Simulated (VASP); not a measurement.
# LiGe₈: convergence, nudged elastic band

LiGe₈, defect, 9 atoms in the cell. PBE, nudged elastic band; PAW potentials Ge_d, Li_sv (PBE set). VASP 6.6.1.

Wanted: barrier within 0.02 eV.

Path: an interstitial Li atom hops to the next site of its kind; Moving images: 1; Charge of the cell: 1.

The series start from Cutoff ENCUT (eV): 500; k mesh: 3 × 3 × 3; SCF threshold EDIFF (eV): 1e-5; PREC: Normal; LREAL: no. Each series keeps the choices made before it, and each single choice may use up half of a tolerance. Times cover all steps of a run.

## Cutoff ENCUT (eV)

| Cutoff ENCUT (eV) | Barrier (eV) | Time (s) |
|---|---|---|
| 400 | 0.499 | 94 |
| 450 | 0.486 | 108 |
| 500 | 0.482 | 142 |
| 550 | 0.482 | 130 |
| 600 | 0.481 | 168 |
| 700 | 0.481 | 243 |
| 800 (reference) | 0.480 | 282 |

## k mesh

| k mesh | Barrier (eV) | Time (s) |
|---|---|---|
| 2 × 2 × 2 | 0.439 | 80 |
| 3 × 3 × 3 | 0.486 | 108 |
| 4 × 4 × 4 (reference) | 0.502 | 248 |

## SCF threshold EDIFF (eV)

| SCF threshold EDIFF (eV) | Barrier (eV) | Time (s) |
|---|---|---|
| 0.001 | 0.502 | 242 |
| 0.0001 | 0.502 | 190 |
| 1e-5 | 0.502 | 248 |
| 1e-6 (reference) | 0.502 | 269 |

## PREC

| PREC | Barrier (eV) | Time (s) |
|---|---|---|
| Normal | 0.502 | 242 |
| Accurate | 0.501 | 308 |

## LREAL

| LREAL | Barrier (eV) | Time (s) |
|---|---|---|
| no | 0.502 | 242 |
| Auto | 0.502 | 218 |

## Question

The rows run from the loosest to the tightest (no order: PREC, LREAL). For each series: choose the loosest value from which every tighter one stays within half of the tolerance; where there is no order, keep the first row unless others stay within half of the tolerance and take at least 30 % less time, and then take the fastest.

## Answer

- Cutoff ENCUT (eV): 450
- k mesh: 4 × 4 × 4, the tightest run, since the next looser one is off by more than half of the tolerance (convergence isn't shown beyond it)
- SCF threshold EDIFF (eV): 0.001
- PREC: Normal
- LREAL: no

## All choices together

| Input | Barrier (eV) | Time (s) |
|---|---|---|
| chosen settings | 0.502 | 242 |
| reference settings throughout | 0.496 | 1074 |

The chosen settings stay within the tolerance of the reference run, but the reference itself isn't shown to be converged in: k mesh.

## The input

INCAR.step1:
```
PREC     = Normal         # precision mode
ENCUT    = 450            # plane-wave cutoff, eV
EDIFF    = 0.001          # SCF threshold, eV
ISMEAR   = 0              # smearing method
SIGMA    = 0.05           # smearing width, eV
LREAL    = False          # projectors in reciprocal space
LASPH    = True           # aspherical terms in the spheres
NELM     = 100            # most SCF steps
ALGO     = Normal         # electronic algorithm
LWAVE    = False          # write WAVECAR
LCHARG   = False          # write CHGCAR
ISYM     = 0            
NELECT   = 114.0        
IBRION   = 2              # ionic algorithm
NSW      = 100            # ionic steps
ISIF     = 2              # what is computed and relaxed
EDIFFG   = -0.02          # ionic threshold
POTIM    = 0.5            # step
KPAR     = 8             
```

INCAR.step3, as INCAR.step1 but for:
```
- IBRION = 2
- NSW = 100
- ISIF = 2
- EDIFFG = -0.02
- POTIM = 0.5
+ IBRION = 1
+ POTIM = 0.3
+ NSW = 200
+ EDIFFG = -0.05
+ SPRING = -5
+ IMAGES = 1
```

KPOINTS:
```
Automatic mesh
0
Gamma
  4 4 4
  0 0 0
```

00/POSCAR:
```
LiGe8
1.0
    5.6578200000      0.0000000000      0.0000000000
    0.0000000000      5.6578200000      0.0000000000
    0.0000000000      0.0000000000      5.6578200000
Ge Li
8 1
Direct
    0.7442291849      0.7442302620      0.7442288415
    0.2557726818      0.2557717716      0.7442318711
    0.2557711375      0.7442296905      0.2557687133
    0.7442253945      0.2557713714      0.2557696776
    0.5000026756      0.4999970898      0.4999999175
    0.9999986069      0.0000003518      0.5000003315
    0.9999995132      0.4999990021      0.9999996817
    0.5000013016      0.0000011008      0.0000010606
    0.9999995040      0.9999993600      0.9999999051
```

01/POSCAR:
```
LiGe8
1.0
    5.6578200000      0.0000000000      0.0000000000
    0.0000000000      5.6578200000      0.0000000000
    0.0000000000      0.0000000000      5.6578200000
Ge Li
8 1
Direct
    0.7324361023      0.7644684569      0.7618634083
    0.2329785079      0.2741983003      0.7624804974
    0.2370407229      0.7631934721      0.2713316961
    0.7347601699      0.2669488483      0.2696947459
    0.4850006659      0.5102298196      0.5085407015
    0.9856191903      0.0177660181      0.5069403784
    0.9782991935      0.5071276531      1.0175958049
    0.4900485653      0.0244167914      0.0228930825
    1.0967392682      0.8788681808      0.8879580476
```

02/POSCAR:
```
LiGe8
1.0
    5.6578200000      0.0000000000      0.0000000000
    0.0000000000      5.6578200000      0.0000000000
    0.0000000000      0.0000000000      5.6578200000
Ge Li
8 1
Direct
    0.7222248972      0.7777764397      0.7777766383
    0.2222211521      0.2777770055      0.7777782515
    0.2222219577      0.7777772249      0.2777824429
    0.7222217314      0.2777789299      0.2777760385
    0.4777650570      0.5222337153      0.5222378139
    0.9666768510      0.0333227211      0.5222328998
    0.9666785726      0.5222348539      1.0333178806
    0.4777678275      0.0333216065      0.0333214082
    1.2222219534      0.7777775032      0.7777766263
```

POSCAR.step1:
```
LiGe8
1.0
    5.6578200000      0.0000000000      0.0000000000
    0.0000000000      5.6578200000      0.0000000000
    0.0000000000      0.0000000000      5.6578200000
Ge Li
8 1
Direct
    0.7500000000      0.7500000000      0.7500000000
    0.2500000000      0.2500000000      0.7500000000
    0.2500000000      0.7500000000      0.2500000000
    0.7500000000      0.2500000000      0.2500000000
    0.5000000000      0.5000000000      0.5000000000
    0.0000000000      0.0000000000      0.5000000000
    0.0000000000      0.5000000000      0.0000000000
    0.5000000000      0.0000000000      0.0000000000
    0.0000000000      0.0000000000      0.0000000000
```

POSCAR.step2:
```
LiGe8
1.0
    5.6578200000      0.0000000000      0.0000000000
    0.0000000000      5.6578200000      0.0000000000
    0.0000000000      0.0000000000      5.6578200000
Ge Li
8 1
Direct
    0.7500000000      0.7500000000      0.7500000000
    0.2500000000      0.2500000000      0.7500000000
    0.2500000000      0.7500000000      0.2500000000
    0.7500000000      0.2500000000      0.2500000000
    0.5000000000      0.5000000000      0.5000000000
    0.0000000000      0.0000000000      0.5000000000
    0.0000000000      0.5000000000      0.0000000000
    0.5000000000      0.0000000000      0.0000000000
    0.2500000000     -0.2500000000     -0.2500000000
```

Commands (each step's output is kept before the next begins):
```
cat potpaw_PBE.64/Ge_d/POTCAR potpaw_PBE.64/Li_sv/POTCAR > POTCAR
cp INCAR.step1 INCAR
cp POSCAR.step1 POSCAR
mpirun -np 8 vasp_std > vasp.out
cp POSCAR.step2 POSCAR
mpirun -np 8 vasp_std > vasp.out
# 00 and 02 hold the relaxed ends, the second shifted as a whole so that the mean position stays; the images between are interpolated (pair-distance (IDPP), then moved at random by about 0.03 A so that the hop can leave its symmetric line)
cp INCAR.step3 INCAR
mpirun -np 8 vasp_std > vasp.out
```

Limits: the cell holds 9 atoms, so the vacancy or interstitial meets its own images and the barrier isn't that of a lone defect; the cell is charged against a uniform background; the barrier compares two equally charged cells; the middle image stays on the straight, symmetric line between the sites; a way around it wasn't tried; a single image in the middle can't show two humps with a dip between them, and says nothing of the springs.

The chosen input took VASP 6.6.1 242 s on 8 cores (Intel Xeon Platinum 8259CL @ 2.50GHz (Skylake/Cascade Lake)), a shared host.
